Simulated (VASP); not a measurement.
Calculation: PBE GGA, VASP's PBE PAW potentials (set 64) (plane waves; VASP).

The input files of a VASP run:

### POSCAR
```
KI
1.0
  0.0000000000   2.9151052171   2.9151052171
  2.9151052171   0.0000000000   2.9151052171
  2.9151052171   2.9151052171   0.0000000000
K I
1 1
Direct
  0.0000000000   0.0000000000   0.0000000000
  0.5000000000   0.5000000000   0.5000000000
```

**INCAR**
```
ISIF  =  3   ! ions, shape and volume
ENCUT  =  500
ALGO  =  Normal   ! blocked Davidson
LMAXMIX  =  4
ISMEAR  =  0   ! Gaussian
PSTRESS  =  300   ! kbar
EDIFFG  =  -0.02
SIGMA  =  0.05
LCHARG  =  .False.
IBRION  =  2   ! conjugate gradients
NELM  =  100   ! most electronic steps
GGA  =  PE   ! PBE
LREAL  =  .False.   ! projection in real space or not
LASPH  =  .True.
PREC  =  Accurate
NSW  =  40   ! most ionic steps
EDIFF  =  1E-6
SYSTEM  =  KI
LWAVE  =  .False.
```

**KPOINTS**
```
Automatic mesh
0
Gamma
8 8 8
0 0 0
```

POTCAR, in this order: K_sv I (PBE.64 set). Program: vasp_std.

Unless said otherwise, spin-orbit coupling is left out, though it shifts the bands of the heavy elements here.

Question: Estimate the energy per atom (σ→0, without the pressure–volume term), band gap (on the k-mesh).

Answer: 
```json
{
 "energy per atom (σ→0)": "-161.0 kJ/mol-atom",
 "band gap (on the k-mesh)": "2.99 eV"
}
```

OSZICAR:
```
...
DAV:   6    -0.334256372100E+01    0.64005E-01   -0.82956E-02   844   0.205E+00    0.767E+00
DAV:   7    -0.333916604040E+01    0.33977E-02   -0.13413E-01   868   0.246E+00    0.653E-01
DAV:   8    -0.333706007003E+01    0.21060E-02   -0.22656E-02   856   0.134E+00    0.145E-01
DAV:   9    -0.333720687456E+01   -0.14680E-03   -0.93824E-04   936   0.246E-01    0.975E-02
DAV:  10    -0.333727350067E+01   -0.66626E-04   -0.10654E-04   880   0.958E-02    0.639E-02
DAV:  11    -0.333727676678E+01   -0.32661E-05   -0.18912E-05   896   0.475E-02    0.104E-02
DAV:  12    -0.333727676185E+01    0.49308E-08   -0.14629E-06   708   0.109E-02
   1 F= 0.59396339E+01 E0= 0.59396339E+01  d E =0.593963E+01
```

The compound is KI in the rock salt structure. It was relaxed first under an external pressure of 30 GPa. Real KI takes the CsCl structure at such pressures, so this is a hypothetical phase, kept in rock salt by its symmetry. F and E0 in the last line of OSZICAR include the pressure–volume term, so they are enthalpies.
